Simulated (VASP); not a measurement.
A 71-atom supercell of GaN (wurtzite) holds N vacancy in charge state +0. Its atoms are relaxed twice with PBE, with the total moment held at 1 and at 3 μB, and each energy is then computed with HSE06 at those fixed positions. The energies are HSE06 screened hybrid, VASP's PBE PAW potentials (set 64) (plane waves; VASP 6.6.1) values and carry that method's errors. Numerical set-up: PREC = Normal, LREAL = Auto, ISYM = 0, EDIFF = 1E-5, 400 eV cut-off, 1×1×1 Γ-centred mesh, Gaussian smearing of 0.050 eV, potentials Ga N.

The supercell is sampled at Γ alone, which is coarse: total energies, pressure and levels can be off, energies of defects by several tenths of an eV.

Q: Which spin state lies lower, and by how much?

A: The state with 1 μB lies lower, by 3.31 eV.

The cell is a supercell with a defect, built from GaN (wurtzite). The cell's shape comes from a PBE relaxation.
